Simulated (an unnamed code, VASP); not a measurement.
## CdTe: VASP beside the unnamed code

One calculation is typed for both programs; each brings its own data sets. How far apart do they land? The cell is taken from a series of runs on this material, whose earlier steps may have relaxed, scaled, displaced or heated it; both programs get it as it stands.

Calculated with the unnamed code; plane waves, with VASP 6.6.1 beside it; HSE06.

## Step 1: The structure

The structure is cubic, space group F-43m (No. 216). Conventional cell: a = 6.617 Å, b = 6.617 Å, c = 6.617 Å, α = 90.00°, β = 90.00°, γ = 90.00°. Te has 4 Cd at 2.87 Å nearest. Nearest to Cd lie 4 Te at 2.87 Å. Farther neighbours and most contacts between anions are not listed.

As a file:

```cif
data_structure
_symmetry_space_group_name_H-M 'F-43m'
_symmetry_Int_Tables_number 216
_cell_length_a 6.6170
_cell_length_b 6.6170
_cell_length_c 6.6170
_cell_angle_alpha 90.000
_cell_angle_beta 90.000
_cell_angle_gamma 90.000
_cell_volume 289.72
loop_
_atom_site_label
_atom_site_type_symbol
_atom_site_symmetry_multiplicity
_atom_site_Wyckoff_symbol
_atom_site_fract_x
_atom_site_fract_y
_atom_site_fract_z
_atom_site_occupancy
Te1 Te 4 c 0.25000 0.25000 0.25000 1
Cd1 Cd 4 a 0.00000 0.00000 0.00000 1
```

## Step 2: VASP: single point, HSE06

A single point takes one fixed geometry, so differences don't come from the geometry; what else differs is listed under the comparison.

Lines of VASP's logs that name or quote its potential files are left out.

The run reads the wave functions of an earlier VASP run, which isn't shown here.

The input, INCAR:

```
SYSTEM = CdTe
PREC = Accurate
ENCUT = 400
EDIFF = 1E-06
NELM = 100
ISMEAR = -1
SIGMA = 0.02
LREAL = .FALSE.
ALGO = Normal
LHFCALC = .TRUE.
AEXX = 0.25
GGA = PE
HFSCREEN = 0.208
LASPH = .TRUE.
NBANDS = 15
PRECFOCK = Fast
LORBIT = 11
LWAVE = .FALSE.
LCHARG = .FALSE.
KPAR = 8
ISIF = 2
```

The input, POSCAR:

```
CdTe
1.0
    0.0000000000      3.3084756235      3.3084756235
    3.3084756235      0.0000000000      3.3084756235
    3.3084756235      3.3084756235      0.0000000000
Te Cd
1 1
Direct
    0.7500000000      0.7500000000      0.7500000000
    0.0000000000      0.0000000000      0.0000000000
```

The input, KPOINTS:

```
Automatic mesh
0
Gamma
5 5 5
0 0 0
```

Potentials, in the order of the species: Te and Cd (PBE family, release 64).

On the command line:

```console
$ mpirun -np 8 vasp_std
```

Numbers of over 12 decimals in the logs are rounded to 6 here.

Output:

```text
[banner, memory and clock lines left out]
running    8 mpi-ranks, on    1 nodes
 distrk:  each k-point on    1 cores,    8 groups
 distr:  one band on    1 cores,    1 groups

 POSCAR found type information on POSCAR TeCd
 POSCAR found :  2 types and       2 ions
|                                                                             |
|           W    W    AA    RRRRR   N    N  II  N    N   GGGG   !!!           |
|           W    W   A  A   R    R  NN   N  II  NN   N  G    G  !!!           |
|           W    W  A    A  R    R  N N  N  II  N N  N  G       !!!           |
|           W WW W  AAAAAA  RRRRR   N  N N  II  N  N N  G  GGG   !            |
|           WW  WW  A    A  R   R   N   NN  II  N   NN  G    G                |
|           W    W  A    A  R    R  N    N  II  N    N   GGGG   !!!           |
|                                                                             |
|     For optimal performance we recommend to set                             |
|       NCORE = 2 up to number-of-cores-per-socket                            |
|     NCORE specifies how many cores store one orbital (NPAR=cpu/NCORE).      |
|     This setting can greatly improve the performance of VASP for DFT.       |
|     The default, NCORE=1 might be grossly inefficient on modern             |
|     multi-core architectures or massively parallel machines. Do your        |
|     Unfortunately you need to use the default for GW and RPA                |
|     calculations (for HF NCORE is supported but not extensively tested      |
|     yet).                                                                   |
|                                                                             |

 LDA part: xc-table for (Slater+PW92), standard interpolation
 found WAVECAR, reading the header
 POSCAR, INCAR and KPOINTS ok, starting setup
 FFT: planning ... GRIDC
 FFT: planning ... GRID_SOFT
 FFT: planning ... GRID
 reading WAVECAR
 the WAVECAR file was read successfully
 initial charge from wavefunction
 entering main loop
       N       E                     dE             d eps       ncg     rms          rms(c)
DAV:   1    -0.601461678496E+01   -0.60146E+01   -0.11270E+00   300   0.801E+00    0.919E+00
DAV:   2    -0.602182565600E+01   -0.72089E-02   -0.50215E-02   356   0.250E+00    0.603E+00
DAV:   3    -0.602071716453E+01    0.11085E-02   -0.34882E-03   450   0.667E-01    0.371E+00
DAV:   4    -0.602038596744E+01    0.33120E-03   -0.36350E-04   363   0.183E-01    0.221E+00
DAV:   5    -0.602030841124E+01    0.77556E-04   -0.92595E-05   356   0.748E-02    0.133E+00
DAV:   6    -0.602029133990E+01    0.17071E-04   -0.18735E-05   349   0.354E-02    0.799E-01
DAV:   7    -0.602028717923E+01    0.41607E-05   -0.26984E-06   332   0.153E-02    0.478E-01
DAV:   8    -0.602028673322E+01    0.44602E-06   -0.98847E-07   262   0.898E-03
   1 F= -.60202867E+01 E0= -.60202867E+01  d E =-.275009E-11
```

Hardware: 8 MPI ranks of Intel Xeon Platinum 8488C (Sapphire Rapids), shared host.

From OUTCAR (step 2):

```text
ion  position               nearest neighbor table
   1  0.750  0.750  0.750-   2 2.87   2 2.87   2 2.87   2 2.87
   2  0.000  0.000  0.000-   1 2.87   1 2.87   1 2.87   1 2.87

  LATTYP: Found a face centered cubic cell.
 ALAT       =     6.6169512470

 Subroutine GETGRP returns: Found 24 space group operations
 (whereof 24 operations were pure point group operations)

The static configuration has the point symmetry T_d .

 Found     10 irreducible k-points:

   k-points           NKPTS =     10   k-points in BZ     NKDIM =    125   number of bands    NBANDS=     15

   dimension x,y,z NGX =    32 NGY =   32 NGZ =   32
   dimension x,y,z NGXF=    64 NGYF=   64 NGZF=   64

   ENCUT  =  400.0 eV  29.40 Ry    5.42 a.u.   7.63  7.63  7.63*2*pi/ulx,y,z

   NELECT =      18.0000    total number of electrons

 k-points in reciprocal lattice and weights: Automatic mesh
   0.00000000  0.00000000  0.00000000       0.008
   0.20000000  0.00000000  0.00000000       0.064
   0.40000000  0.00000000  0.00000000       0.064
   0.20000000  0.20000000  0.00000000       0.048
   0.40000000  0.20000000  0.00000000       0.192
  -0.40000000  0.20000000  0.00000000       0.192
  -0.20000000  0.20000000  0.00000000       0.096
   0.40000000  0.40000000  0.00000000       0.048
  -0.40000000  0.40000000  0.00000000       0.096
  -0.40000000  0.40000000  0.20000000       0.192

  exchange ACFDT corr.  =         0.00000000  see jH, gK, PRB 81, 115126

 average (electrostatic) potential at core
       1 -87.9200       2 -33.0729

 E-fermi :   1.7606

 k-point     1 :       0.0000    0.0000    0.0000
  band No.  band energies     occupation
    ...
      5      -7.8901      2.00000
      6      -7.8901      2.00000
      7       1.3037      2.00000
      8       1.3037      2.00000
      9       1.3037      2.00000
     10       2.6488      0.00000
     11       6.8020      0.00000
     12       6.8020      0.00000
     13       6.8020      0.00000
     14       9.6815      0.00000
    ...

 k-point     2 :       0.2000    0.0000    0.0000
  band No.  band energies     occupation
    ...
      5      -7.8907      2.00000
      6      -7.8907      2.00000
      7      -0.7839      2.00000
      8       1.0170      2.00000
      9       1.0170      2.00000
     10       3.8850      0.00000
     11       7.0095      0.00000
     12       7.2313      0.00000
     13       7.2313      0.00000
     14      10.5795      0.00000
    ...

 k-point     3 :       0.4000    0.0000    0.0000
  band No.  band energies     occupation
    ...
      5      -7.8855      2.00000
      6      -7.5920      2.00000
      7      -2.7545      2.00000
      8       0.6272      2.00000
      9       0.6272      2.00000
     10       3.8820      0.00000
     11       7.3938      0.00000
     12       7.3938      0.00000
     13       8.9250      0.00000
     14      10.3538      0.00000
    ...

  Total       -0.5581730     -0.5581730     -0.5581730      0.0000000      0.0000000      0.0000000
  in kB      -12.3471170    -12.3471170    -12.3471170      0.0000000      0.0000000      0.0000000
  external PRESSURE =     -12.3471170 kB  Pullay stress =       0.0000000 kB

  energy-cutoff  :      400.00
  volume of cell :       72.43
      direct lattice vectors                 reciprocal lattice vectors
     0.000000000  3.308475624  3.308475624    -0.151127001  0.151127001  0.151127001
     3.308475624  0.000000000  3.308475624     0.151127001 -0.151127001  0.151127001
     3.308475624  3.308475624  0.000000000     0.151127001  0.151127001 -0.151127001

 POSITION                                       TOTAL-FORCE (eV/Angst)
 -----------------------------------------------------------------------------------
      4.96271      4.96271      4.96271        -0.000000     -0.000000     -0.000000
      0.00000      0.00000      0.00000         0.000000      0.000000      0.000000
 -----------------------------------------------------------------------------------
    total drift:                                0.000013     -0.000003      0.000007

  FREE ENERGIE OF THE ION-ELECTRON SYSTEM (eV)
  ---------------------------------------------------
  free  energy   TOTEN  =        -6.0202867332 eV

  energy  without entropy=       -6.0202867332  energy(sigma->0) =       -6.02028673

 total charge
# of ion       s       p       d       tot
------------------------------------------
    1        1.309   2.201   0.017   3.527
    2        0.429   0.280   9.573  10.282
--------------------------------------------------
tot          1.739   2.480   9.589  13.808

[... 3 further parts left out ...]
```

The run ends at a pressure of -1.23 GPa.

[end of part 1 of 2]

[Lines on the potential files, build, host, timing and source positions are cut from VASP's logs without a mark.]

[Logs are printed without paths, hosts, clocks, repeated set-up lines and the standing remarks that a program may print on its own settings, such as how far it seeks lower states.]

[Hosts, paths, dates, database ids (printed as entryN), source tags and the programs' standing remarks are cut or masked in the printed files.]

[VASP runs that did not converge can be left out without a line of their own.]
